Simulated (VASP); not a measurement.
OSZICAR of a VASP run on In$_{31}$P$_{32}$:

File OSZICAR:
```
...
RMM:   7    -0.253696518130E+03    0.24790E-05   -0.83875E-05   282   0.155E-02
   5 F= -.25369652E+03 E0= -.25365802E+03  d E =-.294711E-01
       N       E                     dE             d eps       ncg     rms          rms(c)
DAV:   1    -0.253704934436E+03   -0.84138E-02   -0.44978E+00   325   0.328E+00    0.103E+00
RMM:   2    -0.253726141922E+03   -0.21207E-01   -0.27442E-01   318   0.102E+00    0.277E-01
RMM:   3    -0.253732763599E+03   -0.66217E-02   -0.59811E-02   330   0.484E-01    0.420E-01
RMM:   4    -0.253731363904E+03    0.13997E-02   -0.10500E-02   338   0.211E-01    0.307E-01
RMM:   5    -0.253730463828E+03    0.90008E-03   -0.27737E-03   319   0.109E-01    0.179E-01
RMM:   6    -0.253730490479E+03   -0.26651E-04   -0.25415E-03   321   0.750E-02    0.120E-01
RMM:   7    -0.253730331853E+03    0.15863E-03   -0.66122E-04   332   0.412E-02    0.523E-02
RMM:   8    -0.253730280149E+03    0.51705E-04   -0.19332E-04   320   0.228E-02    0.256E-02
RMM:   9    -0.253730271929E+03    0.82197E-05   -0.15746E-04   311   0.175E-02    0.114E-02
RMM:  10    -0.253730274543E+03   -0.26145E-05   -0.31422E-05   220   0.100E-02
   6 F= -.25373027E+03 E0= -.25369177E+03  d E =-.632275E-01
       N       E                     dE             d eps       ncg     rms          rms(c)
DAV:   1    -0.253750876185E+03   -0.20604E-01   -0.11336E+00   364   0.151E+00    0.404E-01
RMM:   2    -0.253755960929E+03   -0.50847E-02   -0.60494E-02   318   0.446E-01    0.954E-02
RMM:   3    -0.253757377639E+03   -0.14167E-02   -0.13551E-02   335   0.212E-01    0.136E-01
RMM:   4    -0.253757463223E+03   -0.85584E-04   -0.18827E-03   348   0.867E-02    0.129E-01
RMM:   5    -0.253757328576E+03    0.13465E-03   -0.38000E-04   316   0.397E-02    0.987E-02
RMM:   6    -0.253757261605E+03    0.66971E-04   -0.40157E-04   310   0.283E-02    0.430E-02
RMM:   7    -0.253757275634E+03   -0.14028E-04   -0.19712E-04   293   0.190E-02    0.270E-02
RMM:   8    -0.253757273651E+03    0.19825E-05   -0.36756E-05   230   0.100E-02
   7 F= -.25375727E+03 E0= -.25371876E+03  d E =-.269991E-01
       N       E                     dE             d eps       ncg     rms          rms(c)
DAV:   1    -0.253739749495E+03    0.17526E-01   -0.10208E+01   325   0.451E+00    0.144E+00
RMM:   2    -0.253787942076E+03   -0.48193E-01   -0.57826E-01   318   0.136E+00    0.299E-01
RMM:   3    -0.253801928812E+03   -0.13987E-01   -0.13418E-01   339   0.648E-01    0.458E-01
RMM:   4    -0.253802144403E+03   -0.21559E-03   -0.14673E-02   340   0.254E-01    0.454E-01
RMM:   5    -0.253801153864E+03    0.99054E-03   -0.33935E-03   330   0.120E-01    0.363E-01
RMM:   6    -0.253800726053E+03    0.42781E-03   -0.16654E-03   318   0.698E-02    0.203E-01
RMM:   7    -0.253800974100E+03   -0.24805E-03   -0.71817E-03   361   0.897E-02    0.177E-01
RMM:   8    -0.253800673864E+03    0.30024E-03   -0.45303E-04   314   0.368E-02    0.948E-02
RMM:   9    -0.253800619894E+03    0.53971E-04   -0.23038E-03   363   0.474E-02    0.935E-02
RMM:  10    -0.253800533879E+03    0.86015E-04   -0.20124E-04   289   0.209E-02    0.220E-02
RMM:  11    -0.253800532550E+03    0.13294E-05   -0.13772E-04   265   0.128E-02    0.120E-02
RMM:  12    -0.253800532257E+03    0.29293E-06   -0.99267E-06   188   0.575E-03
   8 F= -.25380053E+03 E0= -.25376204E+03  d E =-.702577E-01
       N       E                     dE             d eps       ncg     rms          rms(c)
DAV:   1    -0.253798671277E+03    0.18613E-02   -0.48737E-01   364   0.980E-01    0.264E-01
RMM:   2    -0.253800898607E+03   -0.22273E-02   -0.27006E-02   318   0.295E-01    0.620E-02
RMM:   3    -0.253801528754E+03   -0.63015E-03   -0.60641E-03   335   0.141E-01    0.873E-02
RMM:   4    -0.253801557183E+03   -0.28429E-04   -0.77186E-04   340   0.574E-02    0.795E-02
RMM:   5    -0.253801506986E+03    0.50197E-04   -0.17792E-04   297   0.274E-02    0.623E-02
RMM:   6    -0.253801475855E+03    0.31132E-04   -0.20811E-04   297   0.201E-02    0.209E-02
RMM:   7    -0.253801486971E+03   -0.11116E-04   -0.10047E-04   273   0.133E-02    0.182E-02
RMM:   8    -0.253801479115E+03    0.78559E-05   -0.11914E-05   200   0.634E-03
   9 F= -.25380148E+03 E0= -.25376300E+03  d E =-.712046E-01
       N       E                     dE             d eps       ncg     rms          rms(c)
DAV:   1    -0.253802403143E+03   -0.91617E-03   -0.26911E+00   341   0.251E+00    0.727E-01
RMM:   2    -0.253815773208E+03   -0.13370E-01   -0.16067E-01   318   0.768E-01    0.171E-01
RMM:   3    -0.253819364048E+03   -0.35908E-02   -0.35893E-02   337   0.367E-01    0.217E-01
RMM:   4    -0.253819507847E+03   -0.14380E-03   -0.49615E-03   344   0.151E-01    0.209E-01
RMM:   5    -0.253819115654E+03    0.39219E-03   -0.10283E-03   320   0.700E-02    0.143E-01
RMM:   6    -0.253818994561E+03    0.12109E-03   -0.15488E-03   328   0.565E-02    0.399E-02
RMM:   7    -0.253819032315E+03   -0.37753E-04   -0.29691E-04   331   0.291E-02    0.331E-02
RMM:   8    -0.253818995992E+03    0.36323E-04   -0.56788E-05   254   0.134E-02    0.169E-02
RMM:   9    -0.253818994457E+03    0.15350E-05   -0.16131E-04   300   0.145E-02    0.160E-02
RMM:  10    -0.253818988841E+03    0.56160E-05   -0.18224E-05   202   0.744E-03
  10 F= -.25381899E+03 E0= -.25378047E+03  d E =-.175097E-01
       N       E                     dE             d eps       ncg     rms          rms(c)
DAV:   1    -0.253818013197E+03    0.98126E-03   -0.33986E-01   364   0.891E-01    0.256E-01
RMM:   2    -0.253819641710E+03   -0.16285E-02   -0.20154E-02   318   0.273E-01    0.616E-02
RMM:   3    -0.253820103033E+03   -0.46132E-03   -0.46267E-03   339   0.131E-01    0.748E-02
RMM:   4    -0.253820117851E+03   -0.14818E-04   -0.60439E-04   341   0.537E-02    0.680E-02
RMM:   5    -0.253820064889E+03    0.52963E-04   -0.15230E-04   305   0.258E-02    0.428E-02
RMM:   6    -0.253820054807E+03    0.10081E-04   -0.16505E-04   307   0.193E-02    0.142E-02
RMM:   7    -0.253820057088E+03   -0.22806E-05   -0.28273E-05   214   0.956E-03
  11 F= -.25382006E+03 E0= -.25378154E+03  d E =-.185780E-01
       N       E                     dE             d eps       ncg     rms          rms(c)
DAV:   1    -0.253822318385E+03   -0.22636E-02   -0.24626E-01   318   0.870E-01    0.310E-01
RMM:   2    -0.253823857486E+03   -0.15391E-02   -0.18400E-02   318   0.283E-01    0.707E-02
RMM:   3    -0.253824159881E+03   -0.30240E-03   -0.33419E-03   327   0.131E-01    0.567E-02
RMM:   4    -0.253824194555E+03   -0.34674E-04   -0.68606E-04   358   0.589E-02    0.570E-02
RMM:   5    -0.253824150443E+03    0.44111E-04   -0.21129E-04   319   0.284E-02    0.175E-02
RMM:   6    -0.253824158631E+03   -0.81881E-05   -0.81369E-05   302   0.163E-02
  12 F= -.25382416E+03 E0= -.25378564E+03  d E =-.410154E-02
       N       E                     dE             d eps       ncg     rms          rms(c)
DAV:   1    -0.253824143791E+03    0.66519E-05   -0.39582E-03   380   0.112E-01    0.397E-02
RMM:   2    -0.253824172946E+03   -0.29155E-04   -0.33751E-04   317   0.376E-02    0.103E-02
RMM:   3    -0.253824179602E+03   -0.66559E-05   -0.64390E-05   299   0.178E-02    0.980E-03
RMM:   4    -0.253824180207E+03   -0.60500E-06   -0.11417E-05   185   0.795E-03
  13 F= -.25382418E+03 E0= -.25378566E+03  d E =-.412312E-02
       N       E                     dE             d eps       ncg     rms          rms(c)
DAV:   1    -0.253825553621E+03   -0.13740E-02   -0.10824E-01   318   0.579E-01    0.176E-01
RMM:   2    -0.253826123182E+03   -0.56956E-03   -0.71795E-03   318   0.180E-01    0.408E-02
RMM:   3    -0.253826281668E+03   -0.15849E-03   -0.16335E-03   342   0.866E-02    0.490E-02
RMM:   4    -0.253826291365E+03   -0.96972E-05   -0.25120E-04   345   0.358E-02    0.457E-02
RMM:   5    -0.253826267892E+03    0.23473E-04   -0.71101E-05   310   0.179E-02    0.260E-02
RMM:   6    -0.253826276655E+03   -0.87635E-05   -0.13300E-04   312   0.165E-02    0.136E-02
RMM:   7    -0.253826270221E+03    0.64340E-05   -0.14918E-05   191   0.800E-03
  14 F= -.25382627E+03 E0= -.25378774E+03  d E =-.209001E-02
       N       E                     dE             d eps       ncg     rms          rms(c)
DAV:   1    -0.253826067351E+03    0.20930E-03   -0.88308E-02   326   0.524E-01    0.161E-01
RMM:   2    -0.253826561158E+03   -0.49381E-03   -0.61013E-03   318   0.165E-01    0.363E-02
RMM:   3    -0.253826690471E+03   -0.12931E-03   -0.13287E-03   337   0.789E-02    0.442E-02
RMM:   4    -0.253826700662E+03   -0.10190E-04   -0.22655E-04   351   0.335E-02    0.427E-02
RMM:   5    -0.253826681518E+03    0.19144E-04   -0.52372E-05   291   0.158E-02    0.263E-02
RMM:   6    -0.253826686944E+03   -0.54262E-05   -0.12059E-04   316   0.154E-02    0.124E-02
RMM:   7    -0.253826682706E+03    0.42386E-05   -0.11997E-05   190   0.735E-03
  15 F= -.25382668E+03 E0= -.25378815E+03  d E =-.250250E-02
       N       E                     dE             d eps       ncg     rms          rms(c)
DAV:   1    -0.253826704893E+03   -0.17949E-04   -0.13604E-01   318   0.645E-01    0.208E-01
RMM:   2    -0.253827484034E+03   -0.77914E-03   -0.93833E-03   318   0.202E-01    0.503E-02
RMM:   3    -0.253827688174E+03   -0.20414E-03   -0.20572E-03   339   0.964E-02    0.588E-02
RMM:   4    -0.253827681331E+03    0.68425E-05   -0.34134E-04   346   0.414E-02    0.501E-02
RMM:   5    -0.253827649391E+03    0.31941E-04   -0.10244E-04   316   0.209E-02    0.265E-02
RMM:   6    -0.253827659675E+03   -0.10284E-04   -0.15116E-04   310   0.175E-02    0.137E-02
RMM:   7    -0.253827654690E+03    0.49849E-05   -0.16374E-05   195   0.857E-03
  16 F= -.25382765E+03 E0= -.25378911E+03  d E =-.971984E-03
```

Task: Which electronic solver shows in the log?

Result: Each ionic step opens with blocked Davidson (the DAV line) and goes on with RMM-DIIS (the RMM lines). The INCAR had ALGO = Fast.

Task: Can the final energy be trusted as converged?

Result: The calculation finished and met its thresholds. It stopped with EDIFF = 1E-5, NELM = 100, NSW = 60 and EDIFFG = -0.03 after 16 ionic steps (PBE GGA, plane waves, VASP's PBE PAW potentials (set 64)). The cell is charged, with a uniform compensating background. The supercell is sampled at Γ alone, which is coarse: total energies, pressure and levels can be off, energies of defects by several tenths of an eV.

The cell is a supercell with a defect, built from InP (zinc blende): vac_In, charge -1. The run is not spin-polarised, so no state with unpaired spins was tried.
